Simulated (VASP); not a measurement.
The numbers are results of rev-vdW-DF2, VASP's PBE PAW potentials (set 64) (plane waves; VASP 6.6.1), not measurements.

Input for VASP

### INCAR
```
# general
SYSTEM  =BN
PREC    =Accurate
ENCUT   =520
LREAL   =.False.
LASPH   =.True.

# electronic loop
EDIFF   =1E-7
NELM    =100
ALGO    =Normal

# smearing
ISMEAR  =-5

# functional
GGA     =MK
LUSE_VDW=.True.
AGGAC   =0.0
PARAM1  =0.1234568
PARAM2  =0.7114
ZAB_VDW =-1.8867

# ions
ISIF    =2

# output
LWAVE   =.False.
LCHARG  =.True.
LORBIT  =11
NEDOS   =601

# other
LEFG    =.True.
```

### POSCAR
```
BN
1.0
  1.2749017903  -2.2081948958   0.0000000000
  1.2749017903   2.2081948958   0.0000000000
  0.0000000000   0.0000000000   4.2185124287
B N
2 2
Cart
  1.2749017903  -0.7360664374   2.1105519718
  1.2749017903   0.7360664374   0.0012957574
  1.2749017903  -0.7360664374   3.6899026177
  1.2749017903   0.7360664374   1.5806464033
```

### KPOINTS
```
Automatic mesh
0
Gamma
11 11 6
0 0 0
```

POTCAR, in this order: B N (PBE.64 set). Program: vasp_std.

Output

### OSZICAR
```
       N       E                     dE             d eps       ncg     rms          rms(c)
DAV:   1     0.524765474684E+02    0.52477E+02   -0.86568E+03  1536   0.129E+03
DAV:   2    -0.314047124896E+02   -0.83881E+02   -0.79261E+02  2168   0.270E+02
DAV:   3    -0.338890184460E+02   -0.24843E+01   -0.24759E+01  2048   0.471E+01
DAV:   4    -0.339027235563E+02   -0.13705E-01   -0.13698E-01  1904   0.367E+00
DAV:   5    -0.339028798388E+02   -0.15628E-03   -0.15626E-03  2004   0.368E-01    0.962E+00
DAV:   6    -0.320387711942E+02    0.18641E+01   -0.52191E+00  1900   0.189E+01    0.453E+00
DAV:   7    -0.318919905372E+02    0.14678E+00   -0.24313E-01  1836   0.476E+00    0.272E+00
DAV:   8    -0.318536105427E+02    0.38380E-01   -0.84612E-02  1748   0.260E+00    0.232E-01
DAV:   9    -0.318525795871E+02    0.10310E-02   -0.24286E-03  2000   0.513E-01    0.127E-01
DAV:  10    -0.318526970868E+02   -0.11750E-03   -0.28306E-04  1800   0.176E-01    0.249E-02
DAV:  11    -0.318526936334E+02    0.34533E-05   -0.53016E-05  1976   0.626E-02    0.111E-02
DAV:  12    -0.318526945302E+02   -0.89676E-06   -0.46818E-06  1912   0.225E-02    0.222E-03
DAV:  13    -0.318526945818E+02   -0.51599E-07   -0.16004E-07  1368   0.424E-03
   1 F= -.31852695E+02 E0= -.31852695E+02  d E =0.000000E+00
```

File OUTCAR:
```
------------------------ aborting loop because EDIFF is reached ----------------------------------------
  FORCE on cell =-STRESS in cart. coord.  units (eV):
  Direction    XX          YY          ZZ          XY          YZ          ZX
  --------------------------------------------------------------------------------------
  Total       -0.0012544     -0.0012544      0.0014957      0.0000000      0.0000000      0.0000000
  in kB       -0.0846159     -0.0846159      0.1008910      0.0000000      0.0000000      0.0000000
  external PRESSURE =      -0.0227803 kB  Pullay stress =       0.0000000 kB
  volume of cell :       23.75
      direct lattice vectors                 reciprocal lattice vectors
     1.274901790 -2.208194896  0.000000000     0.392187072 -0.226429289  0.000000000
     1.274901790  2.208194896  0.000000000     0.392187072  0.226429289  0.000000000
     0.000000000  0.000000000  4.218512429     0.000000000  0.000000000  0.237050386
  FREE ENERGIE OF THE ION-ELECTRON SYSTEM (eV)
  ---------------------------------------------------
  free  energy   TOTEN  =       -31.8526945818 eV

  energy  without entropy=      -31.8526945818  energy(sigma->0) =      -31.85269458

 total charge

# of ion       s       p       d       tot
------------------------------------------
    1        0.670   1.348   0.000   2.018
    2        0.670   1.348   0.000   2.018
    3        1.211   2.766   0.000   3.977
    4        1.211   2.766   0.000   3.977
--------------------------------------------------
tot          3.762   8.228   0.000  11.991

 Electric field gradients after diagonalization (V/A^2)
 (convention: |V_zz| > |V_xx| > |V_yy|)
----------------------------------------------------------------------
 ion       V_xx      V_yy      V_zz     asymmetry (V_yy - V_xx)/ V_zz
----------------------------------------------------------------------
   1      -0.441    -0.441     0.882       0.000
   2      -0.441    -0.441     0.882       0.000
   3      -2.354    -2.351     4.705       0.001
   4      -2.354    -2.352     4.705       0.000
```
(Selected blocks of OUTCAR.)

**OUTCAR**
```
 val. band max:        7.4130633811   @ k =   0.0000   0.0000   0.0000

 cond. band min:      12.7664259836   @ k =   0.3636   0.2727   0.0000


 Fermi energy:         7.4221164615

 k-point     1 :       0.0000    0.0000    0.0000
  band No.  band energies     occupation
      1     -12.8513      2.00000
      2      -8.7203      2.00000
      3      -3.4187      2.00000
      4       5.3110      2.00000
      5       5.3111      2.00000
      6       7.1336      2.00000
      7       7.4130      2.00000
      8       7.4131      2.00000
      9      15.7938      0.00000
     10      15.7939      0.00000
     11      16.0242      0.00000
     12      16.9878      0.00000

 k-point     2 :       0.0909   -0.0000    0.0000
  band No.  band energies     occupation
      1     -12.6723      2.00000
      2      -8.5833      2.00000
      3      -3.2416      2.00000
      4       4.5067      2.00000
      5       4.9821      2.00000
      6       6.7448      2.00000
      7       6.9602      2.00000
      8       7.2275      2.00000
      9      15.5104      0.00000
     10      16.1475      0.00000
     11      16.3152      0.00000
     12      17.5512      0.00000

 k-point     3 :       0.1818    0.0000    0.0000
  band No.  band energies     occupation
      1     -12.1419      2.00000
      2      -8.1953      2.00000
      3      -2.7182      2.00000
      4       2.6305      2.00000
      5       4.2382      2.00000
      6       5.1417      2.00000
      7       6.4325      2.00000
      8       6.7329      2.00000
      9      15.0598      0.00000
     10      16.7227      0.00000
     11      16.9467      0.00000
     12      18.3661      0.00000

 k-point     4 :       0.2727   -0.0000    0.0000
  band No.  band energies     occupation
      1     -11.2859      2.00000
      2      -7.6514      2.00000
      3      -1.8805      2.00000
      4       0.5066      2.00000
      5       3.2044      2.00000
      6       3.4504      2.00000
...
```

The compound is BN in the wurtzite structure, a metastable high-pressure form. It was relaxed first. The band edges are those on the k-mesh, which misses the point K (1/3, 1/3, 0), where the conduction band has its minimum. The gap between the printed edges is therefore too wide.
